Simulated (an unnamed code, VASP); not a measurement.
## SnI2 in two plane-wave programs

One calculation is typed for both programs; each brings its own data sets. How far apart do they land? The cell is generated by rule, not measured, and may not be a known phase. The cell is taken from a series of runs on this material, whose earlier steps may have relaxed, scaled, displaced or heated it; both programs get it as it stands.

Calculated with the unnamed code; plane waves, with VASP 6.6.1 beside it; r2SCAN.

The structure was built from a prototype and need not be the compound's stable phase.

### Step 1. The starting structure

Symmetry: Fm-3m, No. 225, cubic system. Conventional cell: a = 7.829 Å, b = 7.829 Å, c = 7.829 Å, α = 90.00°, β = 90.00°, γ = 90.00°. Nearest to Sn lie 8 I at 3.39 Å. Nearest to I lie 4 Sn at 3.39 Å. Farther neighbours and most contacts between anions are not listed.

Coordinates:

```cif
data_structure
_symmetry_space_group_name_H-M 'Fm-3m'
_symmetry_Int_Tables_number 225
_cell_length_a 7.8292
_cell_length_b 7.8292
_cell_length_c 7.8292
_cell_angle_alpha 90.000
_cell_angle_beta 90.000
_cell_angle_gamma 90.000
_cell_volume 479.89
loop_
_atom_site_label
_atom_site_type_symbol
_atom_site_symmetry_multiplicity
_atom_site_Wyckoff_symbol
_atom_site_fract_x
_atom_site_fract_y
_atom_site_fract_z
_atom_site_occupancy
Sn1 Sn 4 a 0.00000 0.00000 0.00000 1
I1 I 8 c 0.25000 0.75000 0.75000 1
```

### Step 2. VASP: zone-centre phonons, r2SCAN

Second derivatives magnify differences that forces hide, and they need a tight electronic threshold.

Lines of VASP's logs that name or quote its potential files are left out.

INCAR

```
SYSTEM = SnI2
PREC = Accurate
ENCUT = 550
EDIFF = 1E-08
NELM = 120
ISMEAR = 0
SIGMA = 0.01
LREAL = .FALSE.
ALGO = Normal
METAGGA = R2SCAN
LASPH = .TRUE.
NBANDS = 20
LORBIT = 11
LWAVE = .FALSE.
LCHARG = .FALSE.
ISIF = 2
IBRION = 6
NFREE = 2
POTIM = 0.015
NSW = 1
GGA_COMPAT = .FALSE.
EFERMI = MIDGAP
LMIXTAU = .TRUE.
KPAR = 2
```

POSCAR

```
SnI2
1.0
    0.0000000000      3.9145805793      3.9145805793
    3.9145805793      0.0000000000      3.9145805793
    3.9145805793      3.9145805793      0.0000000000
Sn I
1 2
Direct
    0.0000000000      0.0000000000      0.0000000000
    0.2500000000      0.2500000000      0.2500000000
    0.7500000000      0.7500000000      0.7500000000
```

KPOINTS

```
Automatic mesh
0
Gamma
8 8 8
0 0 0
```

Potentials, in the order of the species: Sn_d and I (PBE family, release 64).

On the command line:

```
$ mpirun -np 2 vasp_std
```

Numbers of over 12 decimals in the logs are rounded to 6 here.

Log:

```text
[banner, memory and clock lines left out]
running    2 mpi-ranks, on    1 nodes
 distrk:  each k-point on    1 cores,    2 groups
 distr:  one band on    1 cores,    1 groups

 POSCAR found type information on POSCAR SnI
 POSCAR found :  2 types and       3 ions
|                                                                             |
|               ----> ADVICE to this user running VASP <----                  |
|                                                                             |
|     You enforced a specific xc type in the INCAR file but a different       |
|     [... a line on the potential file left out ...]
|     I HOPE YOU KNOW WHAT YOU ARE DOING!                                     |
|                                                                             |

 LDA part: xc-table for (None), standard interpolation
 POSCAR, INCAR and KPOINTS ok, starting setup
 FFT: planning ... GRIDC
 FFT: planning ... GRID_SOFT
 FFT: planning ... GRID
 WAVECAR not read
 entering main loop
       N       E                     dE             d eps       ncg     rms          rms(c)
DAV:   1     0.146058281579E+03    0.14606E+03   -0.12864E+04  1168   0.147E+03
DAV:   2    -0.553236340075E+02   -0.20138E+03   -0.19351E+03  1316   0.340E+02
DAV:   3    -0.788324401370E+02   -0.23509E+02   -0.22553E+02  1380   0.112E+02
DAV:   4    -0.798509546995E+02   -0.10185E+01   -0.10164E+01  1320   0.245E+01
DAV:   5    -0.798908625871E+02   -0.39908E-01   -0.39905E-01  1608   0.511E+00    0.391E+00
DAV:   6    -0.755965726483E+02    0.42943E+01   -0.13741E+00  1196   0.142E+01    0.337E+00
DAV:   7    -0.744896567335E+02    0.11069E+01   -0.74002E-01  1196   0.691E+00    0.114E+00
DAV:   8    -0.749492553916E+02   -0.45960E+00   -0.83244E-01  1164   0.529E+00    0.550E-01
DAV:   9    -0.747946252769E+02    0.15463E+00   -0.16331E-01  1160   0.323E+00    0.755E-01
DAV:  10    -0.747955713808E+02   -0.94610E-03   -0.41562E-03  1348   0.423E-01    0.782E-01
DAV:  11    -0.748044714732E+02   -0.89001E-02   -0.11193E-02  1208   0.921E-01    0.488E-01
DAV:  12    -0.749508864081E+02   -0.14641E+00   -0.22505E-01  1160   0.342E+00    0.729E-01
DAV:  13    -0.749502923397E+02    0.59407E-03   -0.70305E-03  1196   0.543E-01    0.643E-01
DAV:  14    -0.749510712560E+02   -0.77892E-03   -0.10014E-04  1492   0.849E-02    0.629E-01
[...]
DAV:  35    -0.749694590494E+02    0.18966E-05   -0.30514E-06  1176   0.151E-02    0.408E-02
DAV:  36    -0.749694623949E+02   -0.33455E-05   -0.15691E-06  1172   0.130E-02    0.178E-02
DAV:  37    -0.749694627475E+02   -0.35268E-06   -0.28992E-07  1272   0.438E-03    0.710E-03
DAV:  38    -0.749694636098E+02   -0.86222E-06   -0.32124E-07  1184   0.515E-03    0.298E-03
DAV:  39    -0.749694637255E+02   -0.11577E-06   -0.11329E-07  1184   0.285E-03    0.773E-04
DAV:  40    -0.749694637510E+02   -0.25490E-07   -0.41463E-08  1216   0.179E-03    0.329E-04
DAV:  41    -0.749694637304E+02    0.20579E-07   -0.24929E-09   748   0.514E-04    0.330E-04
DAV:  42    -0.749694637380E+02   -0.75838E-08   -0.10470E-09   728   0.398E-04
   1 F= -.74969464E+02 E0= -.74969464E+02  d E =0.000000E+00
[...]
2 F= -.74969496E+02 E0= -.74969496E+02  d E =0.000000E+00
[...]
3 F= -.74969496E+02 E0= -.74969496E+02  d E =0.000000E+00
[...]
4 F= -.74969269E+02 E0= -.74969269E+02  d E =0.000000E+00
 Finite differences progress:
  Degree of freedom:   2/  2
  Displacement:        1/  2
  Total:               3/  4
 bond charge predicted
       N       E                     dE             d eps       ncg     rms          rms(c)
DAV:   1    -0.749661973085E+02    0.30712E-02   -0.44682E-01  3804   0.252E+00    0.166E-01
DAV:   2    -0.749689305090E+02   -0.27332E-02   -0.11835E-02  4016   0.639E-01    0.449E-02
DAV:   3    -0.749691554500E+02   -0.22494E-03   -0.74137E-04  3968   0.209E-01    0.308E-02
DAV:   4    -0.749690887128E+02    0.66737E-04   -0.48157E-04  3888   0.160E-01    0.162E-02
DAV:   5    -0.749692616641E+02   -0.17295E-03   -0.19032E-04  3908   0.100E-01    0.354E-03
DAV:   6    -0.749692675222E+02   -0.58581E-05   -0.93667E-06  4436   0.214E-02    0.666E-03
DAV:   7    -0.749692682461E+02   -0.72389E-06   -0.10138E-06  4028   0.806E-03    0.434E-03
DAV:   8    -0.749692677073E+02    0.53880E-06   -0.18214E-07  4148   0.345E-03    0.260E-03
DAV:   9    -0.749692684879E+02   -0.78060E-06   -0.44238E-07  3972   0.498E-03    0.358E-04
DAV:  10    -0.749692685107E+02   -0.22791E-07   -0.19373E-08  3560   0.114E-03    0.336E-04
DAV:  11    -0.749692685103E+02    0.41291E-09   -0.34415E-09  2336   0.427E-04
   5 F= -.74969269E+02 E0= -.74969269E+02  d E =0.000000E+00
 Finite differences progress:
  Degree of freedom:   2/  2
  Displacement:        2/  2
  Total:               4/  4
```

OUTCAR, selected parts (step 2):

```text
ion  position               nearest neighbor table
   1  0.000  0.000  0.000-   3 3.39   3 3.39   3 3.39   2 3.39   2 3.39   2 3.39   3 3.39   2 3.39

  LATTYP: Found a face centered cubic cell.
 ALAT       =     7.8291611586

 Subroutine GETGRP returns: Found 48 space group operations
 (whereof 48 operations were pure point group operations)

The static configuration has the point symmetry O_h .

 Found     29 irreducible k-points:

   k-points           NKPTS =     29   k-points in BZ     NKDIM =     29   number of bands    NBANDS=     20

   dimension x,y,z NGX =    42 NGY =   42 NGZ =   42
   dimension x,y,z NGXF=    84 NGYF=   84 NGZF=   84

   ENCUT  =  550.0 eV  40.42 Ry    6.36 a.u.  10.59 10.59 10.59*2*pi/ulx,y,z

   NELECT =      28.0000    total number of electrons

 k-points in reciprocal lattice and weights: Automatic mesh
   0.00000000  0.00000000  0.00000000       0.002
   0.12500000  0.00000000  0.00000000       0.016
   0.25000000  0.00000000  0.00000000       0.016
   0.37500000  0.00000000  0.00000000       0.016
   0.50000000  0.00000000  0.00000000       0.008
   0.12500000  0.12500000  0.00000000       0.012
   0.25000000  0.12500000  0.00000000       0.047
   0.37500000  0.12500000  0.00000000       0.047
   0.50000000  0.12500000  0.00000000       0.047
[...]
-0.37500000  0.50000000  0.12500000       0.023
  -0.25000000  0.50000000  0.25000000       0.012

 average (electrostatic) potential at core
       1-109.4654       2 -96.8181       3 -96.8181

 E-fermi :   3.9139

 k-point     1 :       0.0000    0.0000    0.0000
  band No.  band energies     occupation
    ...
     10       0.6254      2.00000
     11       0.6282      2.00000
     12       1.6817      2.00000
     13       1.7030      2.00000
     14       1.7234      2.00000
     15       5.0262      0.00000
     16       5.0526      0.00000
     17       5.0796      0.00000
     18       9.2089      0.00000
     19       9.2092      0.00000
    ...

 k-point     2 :       0.1250    0.0000    0.0000
  band No.  band energies     occupation
    ...
     10       0.6026      2.00000
     11       0.6100      2.00000
     12       1.6407      2.00000
     13       1.6613      2.00000
     14       2.0885      2.00000
     15       5.1480      0.00000
     16       5.1598      0.00000
     17       5.1952      0.00000
     18       9.4603      0.00000
     19       9.4619      0.00000
    ...

 k-point     3 :       0.2500    0.0000    0.0000
  band No.  band energies     occupation
    ...
     10       0.5616      2.00000
     11       0.5786      2.00000
     12       1.4971      2.00000
     13       1.5012      2.00000
     14       2.5895      2.00000
     15       5.5326      0.00000
     16       5.5595      0.00000
     17       5.6296      0.00000
     18      10.0896      0.00000
     19      10.0984      0.00000
    ...

  Total       -0.0172093     -0.0190885     -0.0190885      0.0000000      0.0252790      0.0000000
  in kB       -0.2298201     -0.2549156     -0.2549156      0.0000000      0.3375857      0.0000000
  external PRESSURE =      -0.2465504 kB  Pullay stress =       0.0000000 kB

  energy-cutoff  :      550.00
  volume of cell :      119.97
      direct lattice vectors                 reciprocal lattice vectors
     0.000000000  3.914580579  3.914580579    -0.127727604  0.127727604  0.127727604
     3.914580579  0.000000000  3.914580579     0.127727604 -0.127727604  0.127727604
     3.914580579  3.914580579  0.000000000     0.127727604  0.127727604 -0.127727604

 POSITION                                       TOTAL-FORCE (eV/Angst)
 -----------------------------------------------------------------------------------
      0.00000      0.00000      0.00000         0.002394      0.000000      0.000000
      1.94229      1.95729      1.95729         0.025965      0.000000      0.000000
      5.87187      5.87187      5.87187        -0.028359      0.000000      0.000000
 -----------------------------------------------------------------------------------
    total drift:                                0.000152     -0.000000      0.000000

  FREE ENERGIE OF THE ION-ELECTRON SYSTEM (eV)
  ---------------------------------------------------
  free  energy   TOTEN  =       -74.9692685103 eV

  energy  without entropy=      -74.9692685103  energy(sigma->0) =      -74.96926851

 Eigenvectors and eigenvalues of the dynamical matrix
 ----------------------------------------------------

   1 f  =    2.641750 THz    16.598603 2PiTHz   88.119286 cm-1    10.925394 meV
             X         Y         Z           dx          dy          dz
      0.000000  0.000000  0.000000    -0.000000   -0.000000    0.000000
      1.957290  1.957290  1.957290     0.030446    0.706451    0.000000
      5.871871  5.871871  5.871871    -0.030446   -0.706451    0.000000

   2 f  =    2.641750 THz    16.598603 2PiTHz   88.119286 cm-1    10.925394 meV
             X         Y         Z           dx          dy          dz
      0.000000  0.000000  0.000000     0.000000   -0.000000    0.000000
      1.957290  1.957290  1.957290     0.706451   -0.030446    0.000000
      5.871871  5.871871  5.871871    -0.706451    0.030446    0.000000

   3 f  =    2.641750 THz    16.598603 2PiTHz   88.119286 cm-1    10.925394 meV
             X         Y         Z           dx          dy          dz
      0.000000  0.000000  0.000000     0.000000    0.000000   -0.000000
      1.957290  1.957290  1.957290    -0.000000   -0.000000   -0.707107
      5.871871  5.871871  5.871871     0.000000    0.000000    0.707107

   4 f  =    0.013760 THz     0.086454 2PiTHz    0.458971 cm-1     0.056905 meV
             X         Y         Z           dx          dy          dz
      0.000000  0.000000  0.000000    -0.029671   -0.056504    0.572832
      1.957290  1.957290  1.957290    -0.029747   -0.056647    0.574284
      5.871871  5.871871  5.871871    -0.029747   -0.056647    0.574284

   5 f  =    0.013760 THz     0.086454 2PiTHz    0.458971 cm-1     0.056905 meV
             X         Y         Z           dx          dy          dz
      0.000000  0.000000  0.000000    -0.500855    0.285217    0.002190
      1.957290  1.957290  1.957290    -0.502124    0.285940    0.002196
      5.871871  5.871871  5.871871    -0.502124    0.285940    0.002196

   6 f  =    0.013760 THz     0.086454 2PiTHz    0.458971 cm-1     0.056905 meV
             X         Y         Z           dx          dy          dz
      0.000000  0.000000  0.000000    -0.283678   -0.497662   -0.063783
      1.957290  1.957290  1.957290    -0.284397   -0.498923   -0.063944
      5.871871  5.871871  5.871871    -0.284397   -0.498923   -0.063944

   7 f/i=    0.952164 THz     5.982626 2PiTHz   31.760787 cm-1     3.937834 meV
             X         Y         Z           dx          dy          dz
      0.000000  0.000000  0.000000     0.559835    0.595284    0.003508
      1.957290  1.957290  1.957290    -0.279210   -0.296889   -0.001749
      5.871871  5.871871  5.871871    -0.279210   -0.296889   -0.001749

   8 f/i=    0.952164 THz     5.982626 2PiTHz   31.760787 cm-1     3.937834 meV
             X         Y         Z           dx          dy          dz
      0.000000  0.000000  0.000000     0.581812   -0.548165    0.169709
      1.957290  1.957290  1.957290    -0.290170    0.273390   -0.084640
      5.871871  5.871871  5.871871    -0.290170    0.273390   -0.084640

   9 f/i=    0.952164 THz     5.982626 2PiTHz   31.760787 cm-1     3.937834 meV
             X         Y         Z           dx          dy          dz
      0.000000  0.000000  0.000000    -0.125979    0.113766    0.799361
      1.957290  1.957290  1.957290     0.062830   -0.056739   -0.398670
      5.871871  5.871871  5.871871     0.062830   -0.056739   -0.398670

 ELASTIC MODULI CONTR FROM IONIC RELAXATION (kBar)
 Direction    XX          YY          ZZ          XY          YZ          ZX
 --------------------------------------------------------------------------------
 XX          -0.0000     -0.0000     -0.0000     -0.0000      0.0000      0.0000
 YY          -0.0000     -0.0000     -0.0000     -0.0000     -0.0000     -0.0000
 ZZ          -0.0000     -0.0000     -0.0000      0.0000     -0.0000      0.0000
 XY          -0.0000     -0.0000      0.0000    -20.9023     -0.0000     -0.0000
 YZ           0.0000     -0.0000     -0.0000     -0.0000    -20.9023     -0.0000
 ZX           0.0000     -0.0000      0.0000     -0.0000     -0.0000    -20.9023
 --------------------------------------------------------------------------------

 total charge
# of ion       s       p       d       tot
------------------------------------------
    1        1.420   0.491   9.964  11.875
    2        1.517   2.807   0.013   4.337
    3        1.517   2.807   0.013   4.337
--------------------------------------------------
tot          4.454   6.106   9.989  20.549

[... 3 further parts left out ...]
```

Levels, forces or a CONTCAR printed for this step are those of its last displaced cell, not of the structure at rest.

(Part 1 of 2 ends here.)

[Lines on the potential files, build, host, timing and source positions are cut from VASP's logs without a mark.]

[Logs are printed without paths, hosts, clocks, repeated set-up lines and the standing remarks that a program may print on its own settings, such as how far it seeks lower states.]

[Hosts, paths, dates, database ids (printed as entryN), source tags and the programs' standing remarks are cut or masked in the printed files.]

[VASP runs that did not converge can be left out without a line of their own.]
